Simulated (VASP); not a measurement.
All values below come from PBE GGA, VASP's PBE PAW potentials (set 64) (plane waves; VASP).

VASP input:

POSCAR:
```
Sn
3.3268850
  0.0000000000   1.0000001487   1.0000001487
  1.0000001487   0.0000000000   1.0000001487
  1.0000001487   1.0000001487   0.0000000000
Sn
2
Cart
  0.0000000000   0.0000000000   0.0000000000
  0.5000000743   0.5000000743   0.5000000743
```

### INCAR
```
ALGO  =  Normal
EDIFF  =  1E-6
ENCUT  =  520
GGA  =  PE
ICHARG  =  11
ISMEAR  =  0
LASPH  =  T
LCHARG  =  F
LMAXMIX  =  4
LREAL  =  F
LWAVE  =  F
NELM  =  100
PREC  =  Accurate
SIGMA  =  0.05
SYSTEM  =  Sn
```

File KPOINTS:
```
k-points along high-symmetry lines
15
Line-mode
Reciprocal
  0.000000   0.000000   0.000000 ! GAMMA
  0.500000   0.000000   0.500000 ! X

  0.500000   0.000000   0.500000 ! X
  0.625000   0.250000   0.625000 ! U

  0.375000   0.375000   0.750000 ! K
  0.000000   0.000000   0.000000 ! GAMMA

  0.000000   0.000000   0.000000 ! GAMMA
  0.500000   0.500000   0.500000 ! L

  0.500000   0.500000   0.500000 ! L
  0.500000   0.250000   0.750000 ! W

  0.500000   0.250000   0.750000 ! W
  0.500000   0.000000   0.500000 ! X
```

POTCAR, in this order: Sn_d (PBE.64 set). Program: vasp_std. Read from the step before: CHGCAR.

The resulting files:

**OSZICAR**
```
       N       E                     dE             d eps       ncg     rms          rms(c)
DAV:   1     0.205083160018E+03    0.20508E+03   -0.15095E+04  3244   0.216E+03
DAV:   2     0.133091581650E+02   -0.19177E+03   -0.18974E+03  3258   0.433E+02
DAV:   3    -0.570497853877E+01   -0.19014E+02   -0.18682E+02  3604   0.144E+02
DAV:   4    -0.637662689164E+01   -0.67165E+00   -0.66486E+00  3602   0.287E+01
DAV:   5    -0.640373003844E+01   -0.27103E-01   -0.27092E-01  4402   0.544E+00
DAV:   6    -0.640449037078E+01   -0.76033E-03   -0.76031E-03  3934   0.725E-01
DAV:   7    -0.640452488527E+01   -0.34514E-04   -0.34514E-04  4534   0.137E-01
DAV:   8    -0.640452543565E+01   -0.55038E-06   -0.55015E-06  3050   0.183E-02
   1 F= -.64045254E+01 E0= -.64025745E+01  d E =-.390189E-02
```

OUTCAR:
```
 val. band max:        4.9321334990   @ k =   0.3214   0.3214   0.3214

 cond. band min:       4.9483108845   @ k =   0.0357   0.0357   0.0357



 k-point     1 :       0.0000    0.0000    0.0000
  band No.  band energies     occupation
      1     -16.6632      2.00000
      2     -16.6632      2.00000
      3     -16.6632      2.00000
      4     -16.6135      2.00000
      5     -16.6135      2.00000
      6     -16.3606      2.00000
      7     -16.3606      2.00000
      8     -16.3606      2.00000
      9     -16.3589      2.00000
     10     -16.3589      2.00000
     11      -5.2378      2.00000
     12       3.7413      2.00000
     13       4.9732      0.29456
     14       4.9732      0.29456
     15       4.9733      0.29455
     16       7.0314      0.00000
     17       7.0314      0.00000
     18       7.0314      0.00000

 k-point     2 :       0.0357    0.0000    0.0357
  band No.  band energies     occupation
      1     -16.6640      2.00000
      2     -16.6638      2.00000
      3     -16.6638      2.00000
      4     -16.6127      2.00000
      5     -16.6111      2.00000
      6     -16.3708      2.00000
      7     -16.3598      2.00000
      8     -16.3598      2.00000
      9     -16.3597      2.00000
     10     -16.3507      2.00000
     11      -5.2225      2.00000
     12       3.5483      2.00000
     13       4.8995      1.70129
     14       4.8995      1.70128
     15       5.1603      0.00000
     16       6.9806      0.00000
     17       7.1246      0.00000
     18       7.1246      0.00000

 k-point     3 :       0.0714    0.0000    0.0714
  band No.  band energies     occupation
      1     -16.6660      2.00000
      2     -16.6656      2.00000
      3     -16.6656      2.00000
      4     -16.6103      2.00000
      5     -16.6043      2.00000
      6     -16.3835      2.00000
      7     -16.3620      2.00000
      8     -16.3573      2.00000
      9     -16.3573      2.00000
     10     -16.3436      2.00000
...
```

The density is held fixed in this step, so its total energy and stress have no physical meaning. The "val. band max" and "cond. band min" in the output are only the levels next below and above the Fermi level, and no gap lies between them: bands 14 and 15 touch at Γ, where they are partly filled. Unless said otherwise, spin-orbit coupling is left out, though it shifts the bands of the heavy elements here.

The compound is Sn in the diamond structure, grey tin, stable below 13 °C. It was relaxed first, which changed the volume by +8 %.
